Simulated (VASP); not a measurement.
Method: PBE GGA, VASP's PBE PAW potentials (set 64) (plane waves; VASP 6.6.1).

VASP input:

**POSCAR**
```
PbSe
1
   -0.0000000000     3.1005903954     3.1005903954
    3.1005903954    -0.0000000000     3.1005903954
    3.1005903954     3.1005903954     0.0000000000
Pb Se
1 1
Direct
  0.0000000000   0.0000000000   0.0000000000
  0.5000000000   0.5000000000   0.5000000000
```

KPOINTS:
```
Automatic mesh
0
Gamma
7 7 7
0 0 0
```

INCAR:
```
! general
SYSTEM  = PbSe
PREC    = Accurate
ENCUT   = 400   ! plane-wave cut-off (eV)
LREAL   = F   ! projection in real space or not
LASPH   = T   ! aspherical one-centre terms

! electronic loop
EDIFF   = 1E-6
NELM    = 100   ! most electronic steps
ALGO    = Normal
LMAXMIX = 4   ! l cut-off of mixed one-centre charges

! smearing
ISMEAR  = 0   ! Gaussian
SIGMA   = 0.05

! functional
GGA     = PE   ! PBE

! ions
IBRION  = 2
NSW     = 60   ! most ionic steps
ISIF    = 3
EDIFFG  = -0.01

! output
LWAVE   = F
LCHARG  = F
```

POTCAR, in this order: Pb_d Se (PBE.64 set). Program: vasp_std.

The resulting files:

File OSZICAR:
```
       N       E                     dE             d eps       ncg     rms          rms(c)
DAV:   1     0.146890116228E+03    0.14689E+03   -0.84659E+03   560   0.120E+03
DAV:   2     0.349089892270E+01   -0.14340E+03   -0.14002E+03   590   0.321E+02
DAV:   3    -0.824924720092E+01   -0.11740E+02   -0.11619E+02   734   0.999E+01
DAV:   4    -0.850479797648E+01   -0.25555E+00   -0.25542E+00   586   0.184E+01
DAV:   5    -0.851413002544E+01   -0.93320E-02   -0.93317E-02   754   0.324E+00    0.273E+00
DAV:   6    -0.820001223106E+01    0.31412E+00   -0.85532E-01   762   0.705E+00    0.150E+00
DAV:   7    -0.819603000283E+01    0.39822E-02   -0.13197E-01   630   0.199E+00    0.848E-01
DAV:   8    -0.819965310156E+01   -0.36231E-02   -0.14696E-02   596   0.155E+00    0.173E-01
DAV:   9    -0.819913866693E+01    0.51443E-03   -0.28630E-03   838   0.590E-01    0.605E-02
DAV:  10    -0.819923276894E+01   -0.94102E-04   -0.23762E-04   590   0.118E-01    0.208E-02
DAV:  11    -0.819923960882E+01   -0.68399E-05   -0.68925E-05   698   0.943E-02    0.515E-03
DAV:  12    -0.819924000252E+01   -0.39370E-06   -0.41553E-06   710   0.175E-02
   1 F= -.81992400E+01 E0= -.81992400E+01  d E =-.819924E+01
       N       E                     dE             d eps       ncg     rms          rms(c)
DAV:   1    -0.821161472693E+01   -0.12375E-01   -0.38853E-01   686   0.114E+01    0.582E-01
DAV:   2    -0.820132253918E+01    0.10292E-01   -0.20771E-02   686   0.262E+00    0.217E-01
DAV:   3    -0.819957150800E+01    0.17510E-02   -0.78411E-03   686   0.152E+00    0.405E-02
DAV:   4    -0.819957817530E+01   -0.66673E-05   -0.16973E-04   560   0.137E-01    0.153E-02
DAV:   5    -0.819957624785E+01    0.19275E-05   -0.29917E-05   714   0.787E-02    0.778E-03
DAV:   6    -0.819957534775E+01    0.90010E-06   -0.28733E-06   490   0.307E-02
   2 F= -.81995753E+01 E0= -.81995753E+01  d E =-.335345E-03
       N       E                     dE             d eps       ncg     rms          rms(c)
DAV:   1    -0.820015789700E+01   -0.58165E-03   -0.17679E-02   686   0.240E+00    0.125E-01
DAV:   2    -0.819967877916E+01    0.47912E-03   -0.96231E-04   686   0.567E-01    0.464E-02
DAV:   3    -0.819959989589E+01    0.78883E-04   -0.35853E-04   686   0.324E-01    0.880E-03
DAV:   4    -0.819960286225E+01   -0.29664E-05   -0.79084E-06   560   0.290E-02    0.323E-03
DAV:   5    -0.819960362126E+01   -0.75901E-06   -0.10146E-06   280   0.157E-02
   3 F= -.81996036E+01 E0= -.81996036E+01  d E =-.363619E-03
```

File OUTCAR:
```
------------------------ aborting loop because EDIFF is reached ----------------------------------------
  FORCE on cell =-STRESS in cart. coord.  units (eV):
  Direction    XX          YY          ZZ          XY          YZ          ZX
  --------------------------------------------------------------------------------------
  Total       -0.0002903     -0.0002903     -0.0002903     -0.0000000      0.0000000      0.0000000
  in kB       -0.0077523     -0.0077523     -0.0077523     -0.0000000      0.0000000      0.0000000
  external PRESSURE =      -0.0077523 kB  Pullay stress =       0.0000000 kB
  volume of cell :       60.00
      direct lattice vectors                 reciprocal lattice vectors
     0.000000000  3.107197178  3.107197178    -0.160916727  0.160916727  0.160916727
     3.107197178  0.000000000  3.107197178     0.160916727 -0.160916727  0.160916727
     3.107197178  3.107197178  0.000000000     0.160916727  0.160916727 -0.160916727
  FREE ENERGIE OF THE ION-ELECTRON SYSTEM (eV)
  ---------------------------------------------------
  free  energy   TOTEN  =        -8.1996036213 eV

  energy  without entropy=       -8.1996036213  energy(sigma->0) =       -8.19960362

 reached required accuracy - stopping structural energy minimisation
```
(Selected blocks of OUTCAR.)

File CONTCAR:
```
PbSe
   1.00000000000000
     0.0000000000000000    3.1071971783994745    3.1071971783994745
     3.1071971783994745    0.0000000000000000    3.1071971783994745
     3.1071971783994745    3.1071971783994745    0.0000000000000000
  Pb              Se
     1     1
Direct
     0.0000000000000000    0.0000000000000000    0.0000000000000000
     0.5000000000000000    0.5000000000000000    0.5000000000000000
```

File OUTCAR:
```
 val. band max:        4.2832920791   @ k =   0.4286   0.0000   0.0000

 cond. band min:       5.1956866379   @ k =   0.4286   0.0000   0.0000


 Fermi energy:         4.5033000781

 k-point     1 :       0.0000    0.0000    0.0000
  band No.  band energies     occupation
      1     -12.2493      2.00000
      2     -12.2493      2.00000
      3     -12.2493      2.00000
      4     -12.2432      2.00000
      5     -12.2432      2.00000
      6      -8.7018      2.00000
      7      -1.8546      2.00000
      8       2.8429      2.00000
      9       2.8429      2.00000
     10       2.8429      2.00000
     11       9.1298      0.00000
     12       9.1298      0.00000
     13       9.1298      0.00000
     14      11.1324      0.00000

 k-point     2 :       0.1429    0.0000    0.0000
  band No.  band energies     occupation
      1     -12.2489      2.00000
      2     -12.2489      2.00000
      3     -12.2485      2.00000
      4     -12.2421      2.00000
      5     -12.2421      2.00000
      6      -8.5607      2.00000
      7      -2.2813      2.00000
      8       2.8924      2.00000
      9       2.8924      2.00000
     10       3.1312      2.00000
     11       7.9158      0.00000
     12       8.3644      0.00000
     13       8.3644      0.00000
     14      10.9295      0.00000

 k-point     3 :       0.2857    0.0000    0.0000
  band No.  band energies     occupation
      1     -12.2564      2.00000
      2     -12.2564      2.00000
      3     -12.2471      2.00000
      4     -12.2313      2.00000
      5     -12.2313      2.00000
      6      -8.1901      2.00000
      7      -3.1827      2.00000
      8       3.0337      2.00000
      9       3.0337      2.00000
     10       3.6972      2.00000
     11       6.3338      0.00000
     12       7.1839      0.00000
     13       7.1839      0.00000
     14      11.3046      0.00000

 k-point     4 :       0.4286    0.0000    0.0000
  band No.  band energies     occupation
...
```

Unless said otherwise, spin-orbit coupling is left out, though it shifts the bands of the heavy elements here. The band edges printed are the extremes on the 7 7 7 mesh, which misses the L point (0.5, 0, 0), where rock salt PbSe has its smallest gap. The gap between them is therefore much too wide.

The structure was generated: PbSe was put into the rock salt type (Fm-3m), which is its known phase at ambient conditions. This run relaxes it. Symmetry was kept, so distortions that lower it aren't found. The start is the result of an earlier pass.
